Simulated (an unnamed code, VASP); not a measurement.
**H2Se (H2Se molecule): VASP beside the unnamed code**

One calculation is typed for both programs; each brings its own data sets. How far apart do they land? Of the first pair: The structure shown is the start of the unnamed-code relaxation below; VASP solves that cell, so the two are compared at the walk's first step.

Program: the unnamed code. Level of theory: plane waves, with VASP 6.6.1 beside it; HSE06. Results are calculated unless marked as measured.

### 1. Set-up

The cell holds 3 atoms: 1 Se and 2 H. Its edges and angles: a = 11.000 Å, b = 11.500 Å, c = 12.000 Å, α = 90.0°, β = 90.0°, γ = 90.0°. Vacuum lies along a, b and c.

As a file:

```cif
data_structure
_symmetry_space_group_name_H-M 'P 1'
_symmetry_Int_Tables_number 1
_cell_length_a 11.0000
_cell_length_b 11.5000
_cell_length_c 12.0000
_cell_angle_alpha 90.000
_cell_angle_beta 90.000
_cell_angle_gamma 90.000
_cell_volume 1518.00
loop_
_atom_site_label
_atom_site_type_symbol
_atom_site_fract_x
_atom_site_fract_y
_atom_site_fract_z
_atom_site_occupancy
Se1 Se 0.50000 0.50000 0.55789 1
H2 H 0.50000 0.59118 0.47106 1
H3 H 0.50000 0.40882 0.47106 1
```

### 2. The unnamed code: relaxation, HSE06

The unnamed code runs on its default PAW (the set named soft_2) files.

The two programs are compared at the cell with which this relaxation starts, whose forces are those of its first step.

Input file input.yaml:

```yaml
crystal:
  lattice:
    - [11.0, 0.0, 0.0]
    - [0.0, 11.5, 0.0]
    - [0.0, 0.0, 12.0]
  atoms:
    - { symbol: Se, position: [0.5, 0.5, 0.5578888208] }
    - { symbol: H, position: [0.5, 0.5911796302, 0.4710555896] }
    - { symbol: H, position: [0.5, 0.4088203698, 0.4710555896] }
basis:
  ecutwfc: 420
  xc_grid: 2
hamiltonian:
  xc: hse06
kpoints:
  mp_grid: { grid: [1, 1, 1] }
scf:
  occupations: { method: fixed }
  max_iter: 150
output:
  forces: true
relax:
  f_tol: 0.01
  max_steps: 60
checkpoint:
  write: "../hse06.run"
  compress: false
  write_wavefunctions: false
  write_every: 100000
```

The run is started by

```
> dft run input.yaml --threads 4 --pin off --max-ram 5652MiB --backend cpu --events-out ev --progress --plain --runs-dir out
```

Numbers of over 12 decimals in the logs are rounded to 6 here.

What it wrote:

```text
exact exchange: scf.exx.singularity resolves to wigner_seitz, which cuts the screened interaction at the faces of the exchange supercell's Wigner-Seitz cell, so that each pair interacts once, at the shortest of its separations (the periodic images that this leaves out come, for a point-like exchange hole, to about 0.002 eV on a filled level). The cut falls within the interaction's reach, and what an exchange supercel [...]
Engine: dft, aarch64-unknown-linux-gnu
Pseudopotentials: kind: paw
Pseudopotential: Se, paw, valence charge 16, recommended cutoff 420 eV (normal), Se.paw
Pseudopotential: H, paw, valence charge 1, recommended cutoff 420 eV (normal), H.paw
Functional definition: HSE06
  parameter a = 0.25
  parameter omega = 0.11/bohr
  exchange = pbe_x - a*pbe_x_sr(omega) + a*exact_x_sr(omega)
  correlation = pbe_c
davidson cushion auto → on  (no smearing: the cushion is to keep the highest requested band from converging to the state above it; pin scf.eigensolver.cushion to override)
Crystal: 3 atoms, lattice volume = 1518.000 Å³
Basis set: ecut = 420 eV, 29699 PW (Γ), exchange–correlation on 150×160×162 points (8 copies of the dense FFT grid, shifted against one another)
Bands: 13, of which v1, the nominal top of the filled ones, is band 9 counted from 1 (8 counted from 0)
Symmetry: 4 space group operations
Space group: Pmm2 (ITA 25), of the structure as read, at distance tolerance 1.1e-4 Å
k-points: 1
Non-local potential: Se, projectors of the file, l = 0: 2, l = 1: 2, l = 2: 3, l = 3: 1
Non-local potential: H, projectors of the file, l = 0: 2, l = 1: 1
PAW form: soft (Blöchl's): semilocal exchange-correlation on the pseudo side does not see the compensation charge
PAW frozen core: Se, regenerated for the run's functional, and the local potential with it (the file was generated under x = pbe(κ = 0.804, μ = 0.219515), c = pbe(β = 0.066725))
PAW one-centre angular grid: Se, 590 points (default); XC on 64 Gauss nodes
PAW one-centre angular grid: H, 110 points (default); XC on 64 Gauss nodes
Initial density: superposition of atomic densities (neutral atoms: chi_scale 0, normalization atom), corrected by the library's trained network
Initial wavefunctions: pseudopotential atomic-orbital guess
Functional: x = pbe(κ = 0.804, μ = 0.219515), c = pbe(β = 0.066725), warm-up for x = pbe(κ = 0.804, μ = 0.219515) + 0.25 (exact − pbe) at short range (hse, ω = 0.207870 Å⁻¹), c = pbe(β = 0.066725); HSE06 as pw.x's `hse` composes it (authors' and Libxc's form: `xc: wpbeh`)
SCF iter   1: F=—  HF=-5500.667101 eV  |F-HF|=—  |Δ(HF+E_count)|=         —  Δρ=4.61e-4  dr2=5.99e-3  ethr=1.77e-3  ⟨swp⟩=14.0  Hψ=84  notcnv=0
preconditioner: auto → none  [insulator: Δε(μ)=4.735 eV  Ē_g=7.906 eV  n_scr=56 (ndim 8)  ℏωp=2.3 eV  f_vac=0.914]
SCF iter   2: F=—  HF=-5500.673129 eV  |F-HF|=—  |Δ(HF+E_count)|=   6.03e-3  Δρ=2.14e-4  dr2=1.04e-3  ethr=3.33e-5  ⟨swp⟩=4.0  Hψ=42  notcnv=0  defer=4
SCF iter   3: F=—  HF=-5500.676311 eV  |F-HF|=—  |Δ(HF+E_count)|=   3.18e-3  Δρ=6.77e-5  dr2=1.57e-4  ethr=5.79e-6  ⟨swp⟩=5.0  Hψ=46  notcnv=0  defer=4
iter 4 solved again at ethr=1.41e-8 eV; its pass at ethr=8.73e-7 eV (dr2=2.53e-6 eV) is discarded
SCF iter   4: F=—  HF=-5500.676849 eV  |F-HF|=—  |Δ(HF+E_count)|=   5.38e-4  Δρ=1.46e-5  dr2=2.57e-6  ethr=1.41e-8  ⟨swp⟩=5.0  Hψ=98  notcnv=0  defer=2
SCF iter   5: F=—  HF=-5500.676883 eV  |F-HF|=—  |Δ(HF+E_count)|=   3.35e-5  Δρ=4.69e-6  dr2=1.75e-7  ethr=1.41e-8  ⟨swp⟩=4.0  Hψ=42  notcnv=0  defer=4
SCF iter   6: F=-5500.676883 eV  HF=-5500.676883 eV  |F-HF|=7.29e-9  |Δ(HF+E_count)|=   1.99e-7  Δρ=1.15e-6  dr2=1.51e-8  ethr=9.71e-10  ⟨swp⟩=4.0  Hψ=47  notcnv=0  defer=4
SCF 1 converged in 6 iterations: F = -5500.676883 eV  dr2 = 1.51e-8
  greatest PAW one-centre occupation: 1.000 electrons in one spin orbital (limit 2), on the Se atom at site 0 (counted from 0), in its partial waves of l = 2
Initial density: handed on by an earlier stage of this run
Initial wavefunctions: those handed on with the density
[...]
hybrid outer 2: dexx = +1.030e-6 eV, tail = 1.16e-6 eV, Δε = 3.13e-3 eV (about 4.66e-4 eV left of the loop's levels), ΔF = 1.35e-1 eV/Å (tail 7.71e-2)
Exchange kernel: α = 0.2500, screened, ω = 0.2079 Å⁻¹, Wigner–Seitz truncation, v(0) = 963.9577 eV·Å³, q-mesh 1×1×1, nearest image of the exchange supercell L = 11.00 Å, pair-density grid 45×48×50, without the augmentation charges, whose exchange is taken in its separable form (sized by the pseudopotential files, 75×80×81 at the most)
Frozen-core exchange: fock
SCF iter   1: F=—  HF=-5502.260061 eV  |F-HF|=—  |Δ(HF+E_count)|=         —  Δρ=4.88e-6  dr2=3.88e-7  ethr=3.22e-8  ⟨swp⟩=3.0  Hψ=31  notcnv=0
preconditioner: auto → none  [insulator: Δε(μ)=5.839 eV  Ē_g=9.161 eV  n_scr=56 (ndim 8)  ℏωp=2.3 eV  f_vac=0.920]
SCF iter   2: F=—  HF=-5502.260061 eV  |F-HF|=—  |Δ(HF+E_count)|=   1.06e-7  Δρ=2.34e-6  dr2=8.31e-8  ethr=2.12e-9  ⟨swp⟩=5.0  Hψ=40  notcnv=0  defer=2
SCF iter   3: F=—  HF=-5502.260061 eV  |F-HF|=—  |Δ(HF+E_count)|=   8.32e-9  Δρ=7.27e-7  dr2=2.81e-8  ethr=4.23e-10  ⟨swp⟩=6.0  Hψ=47  notcnv=0  defer=2
iter 4 solved again at ethr=7.88e-12 eV; its pass at ethr=1.18e-10 eV (dr2=1.42e-9 eV) is discarded
SCF iter   4: F=-5502.260061 eV  HF=-5502.260061 eV  |F-HF|=1.12e-9  |Δ(HF+E_count)|=   7.16e-9  Δρ=1.94e-7  dr2=2.40e-9  ethr=7.88e-12  ⟨swp⟩=4.0  Hψ=80  notcnv=0  defer=2
SCF 6 converged in 4 iterations: F = -5502.260061 eV  dr2 = 2.40e-9
  Residual-converged pass: ⟨swp⟩=2.0  Hψ=26  notcnv=0  max |occ|·‖R‖ = 2.0e-6 eV (tolerance 2.1e-6 eV)  dr2=2.35e-9  dr2_onsite=1.82e-11  max |Δocc| = 0.0e0
hybrid outer 3: dexx = +6.437e-9 eV, tail = 5.12e-9 eV, Δε = 3.58e-4 eV (about 6.66e-5 eV left of the loop's levels), ΔF = 6.47e-4 eV/Å (tail 5.93e-3)
relax step   2: F+E_penalty+E_count = -5502.26006139 eV  Δ(F+E_penalty+E_count) = -4.055e-3 eV  max|allowed force component| = 6.151e-2 eV/Å  Δτ_max = 0.0095 Å  (11 SCF iters, dr2 threshold 1.19e-5 eV, accepted)
[...]
relax step   3: F+E_penalty+E_count = -5502.26019538 eV  Δ(F+E_penalty+E_count) = -1.340e-4 eV  max|allowed force component| = 9.808e-3 eV/Å  Δτ_max = 0.0046 Å  (8 SCF iters, dr2 threshold 2.37e-7 eV, accepted)
[...]
relax step   4: F+E_penalty+E_count = -5502.26019538 eV  Δ(F+E_penalty+E_count) = -1.355e-10 eV  max|allowed force component| = 9.771e-3 eV/Å  Δτ_max = 0.0000 Å  (4 SCF iters, accepted)
hybrid SCF converged: 2 outer / 4 inner (+0 warm-up), last move |dexx| = 4.55e-13 eV, tail = 1.34e-11 eV
Stability not checked: this state was not tested for a lower state beside it, because the functional holds exact exchange (a hybrid, or Hartree-Fock), whose exchange loop this test does not read (fock_operator; see scf.lower_state_search)
Free energy (F): -5502.260195 eV
Frozen-core exchange: fock
Harris-Foulkes:  -5502.260195 eV  (|F-HF|=6.37e-12)
Internal energy: -5502.260195 eV  (E = F + TS)
E sigma→0 (E₀):  -5502.260195 eV
Fermi energy:    -6.475720 eV
--- Per-component energies (eV) ---
  E_band       = -655.435713
  E_kinetic    = 142.643784
  E_local      = -5279.836060  (includes V_loc(G=0)·N_el)
  E_nonlocal   = -592.783881
  E_hartree    = 2513.535104
  E_xc         = -97.122766
  E_vxc        = -95.641114  (∫ρ·V_xc dr)
  E_exx        = -71.746921  (= α·E_x^exact, valence–valence)
  E_paw        = -1864.027763  (= ΣΔE_a)
  E_vpaw       = 286.608213  (= ΣTr[D̂ρ^β])
  E_aug_tail   = -0.003024  (compensation charges beyond the density's cutoff)
  E_ewald      = -251.847690
  E_core_change = -1.070980  (= ΣΔE_core)
  E_smearing   = -0.000000  (= −TS)
  E_closure    = -0.000000  (closes the sum)
  Σ components = -5502.260195   (vs F -5502.260195, Δ=0.00e0)
--- Forces (eV/Å), atoms counted from 1 ---
  atom   1  Se     0.00000000     0.00000000    -0.00114282
  atom   2  H      0.00000000     0.00977106     0.00057511
  atom   3  H      0.00000000    -0.00977106     0.00057511
  max |Σ_I F_I| component: 7.41e-6 eV/Å
--- Band table (eV) ---
  k-point 0: bands = [... 5 lower, -19.7644, -11.0673, -9.5042, -6.4757, -0.6291, -0.1688]
  guard bands above this table: 2 of the run's 13 bands. The solve was not asked for them (output.publish_guard_bands: true or output.eigenvalues: true publishes all)
--- Relaxed structure (4 steps of the walk, 4 accepted, 0 SCFs on fresh bases) ---
  F+E_penalty+E_count = -5502.26019538 eV   max|allowed force component| = 9.771e-3 eV/Å
  atoms:
    - { symbol: Se, position: [0.5, 0.5, 0.557139] }
    - { symbol: H, position: [0.5, 0.590609, 0.471430] }
    - { symbol: H, position: [0.5, 0.409391, 0.471430] }
```

Wall time 19 s (4 threads of Arm Neoverse V2, shared host); peak memory 1.5 GiB.

In the SCF lines HF is the Harris–Foulkes energy and dr2 the Hartree energy of the density residual, in eV; the loop may stop once dr2 is under the threshold and the program's other checks hold. Hψ counts applications of the Hamiltonian.

### 3. VASP: single point, HSE06, start cell, pair 1

The same cell, functional and mesh now go to VASP, with its own data sets.

Lines of VASP's logs that name or quote its potential files are left out.

The run reads the wave functions of an earlier VASP run, which isn't shown here.

Input file INCAR:

```
SYSTEM = H2Se
PREC = Accurate
ENCUT = 910
EDIFF = 1E-06
NELM = 100
ISMEAR = 0
SIGMA = 0.01
LREAL = .FALSE.
ALGO = Normal
LHFCALC = .TRUE.
AEXX = 0.25
GGA = PE
HFSCREEN = 0.208
LASPH = .TRUE.
NBANDS = 10
PRECFOCK = Fast
LORBIT = 11
LWAVE = .FALSE.
LCHARG = .FALSE.
ISIF = 2
```

Input file POSCAR:

```
H2Se
1.0
   11.0000000000      0.0000000000      0.0000000000
    0.0000000000     11.5000000000      0.0000000000
    0.0000000000      0.0000000000     12.0000000000
Se H
1 2
Direct
    0.5000000000      0.5000000000      0.5578888333
    0.5000000000      0.5911796522      0.4710555833
    0.5000000000      0.4088203478      0.4710555833
```

Input file KPOINTS:

```
Automatic mesh
0
Gamma
1 1 1
0 0 0
```

The projector-augmented-wave data sets are Se and H_h (PBE family, release 64).

The run is started by

```
> export OMP_NUM_THREADS=3
> mpirun -np 1 vasp_gam
```

What it wrote:

```text
[banner, memory and clock lines left out]
running    1 mpi-ranks, on    1 nodes
 distrk:  each k-point on    1 cores,    1 groups
 distr:  one band on    1 cores,    1 groups
 Offloading initialized ...    1 GPUs detected
 POSCAR found type information on POSCAR SeH
 POSCAR found :  2 types and       3 ions
 LDA part: xc-table for (Slater+PW92), standard interpolation
 found WAVECAR, reading the header
 POSCAR, INCAR and KPOINTS ok, starting setup
 FFT: planning ... GRIDC
 FFT: planning ... GRID_SOFT
 FFT: planning ... GRID
 reading WAVECAR
 the WAVECAR file was read successfully
 initial charge from wavefunction
 entering main loop
       N       E                     dE             d eps       ncg     rms          rms(c)
DAV:   1    -0.121113919000E+02   -0.12111E+02   -0.27420E-01    30   0.387E+00    0.183E+00
DAV:   2    -0.121126375501E+02   -0.12457E-02   -0.26255E-03    36   0.268E-01    0.118E+00
DAV:   3    -0.121120378978E+02    0.59965E-03   -0.16848E-04    40   0.776E-02    0.683E-01
DAV:   4    -0.121117905713E+02    0.24733E-03   -0.10840E-04    36   0.575E-02    0.391E-01
DAV:   5    -0.121116969618E+02    0.93609E-04   -0.36780E-05    40   0.349E-02    0.222E-01
DAV:   6    -0.121116645166E+02    0.32445E-04   -0.11782E-05    22   0.205E-02    0.125E-01
DAV:   7    -0.121116576457E+02    0.68709E-05   -0.47076E-06    32   0.128E-02    0.697E-02
DAV:   8    -0.121116620572E+02   -0.44115E-05   -0.19965E-06    24   0.801E-03    0.387E-02
DAV:   9    -0.121116713777E+02   -0.93204E-05   -0.98499E-07    24   0.527E-03    0.214E-02
DAV:  10    -0.121116826818E+02   -0.11304E-04   -0.54576E-07    24   0.361E-03    0.118E-02
DAV:  11    -0.121116944835E+02   -0.11802E-04   -0.33763E-07    30   0.259E-03    0.654E-03
DAV:  12    -0.121117060579E+02   -0.11574E-04   -0.22135E-07    24   0.199E-03    0.375E-03
DAV:  13    -0.121117169863E+02   -0.10928E-04   -0.16452E-07    24   0.161E-03    0.227E-03
DAV:  14    -0.121117271256E+02   -0.10139E-04   -0.12547E-07    24   0.135E-03    0.152E-03
[...]
DAV:  29    -0.121118045334E+02   -0.21507E-05   -0.83189E-09    24   0.383E-04    0.213E-04
DAV:  30    -0.121118064372E+02   -0.19038E-05   -0.70698E-09    20   0.358E-04    0.193E-04
DAV:  31    -0.121118081241E+02   -0.16869E-05   -0.60503E-09    28   0.331E-04    0.175E-04
DAV:  32    -0.121118096217E+02   -0.14976E-05   -0.50056E-09    20   0.321E-04    0.158E-04
DAV:  33    -0.121118109530E+02   -0.13313E-05   -0.44182E-09    32   0.290E-04    0.143E-04
DAV:  34    -0.121118121264E+02   -0.11734E-05   -0.35877E-09    20   0.277E-04    0.130E-04
DAV:  35    -0.121118131600E+02   -0.10336E-05   -0.31559E-09    28   0.242E-04    0.118E-04
DAV:  36    -0.121118140733E+02   -0.91335E-06   -0.25480E-09    24   0.223E-04
   1 F= -.12111814E+02 E0= -.12111814E+02  d E =-.109934E-41
```

(Part 1 of 2 ends here.)

[Lines on the potential files, build, host, timing and source positions are cut from VASP's logs without a mark.]

[Logs are printed without paths, hosts, clocks, repeated set-up lines and the standing remarks that a program may print on its own settings, such as how far it seeks lower states.]

[Hosts, paths, dates, database ids (printed as entryN), source tags and the programs' standing remarks are cut or masked in the printed files.]

[VASP runs that did not converge can be left out without a line of their own.]
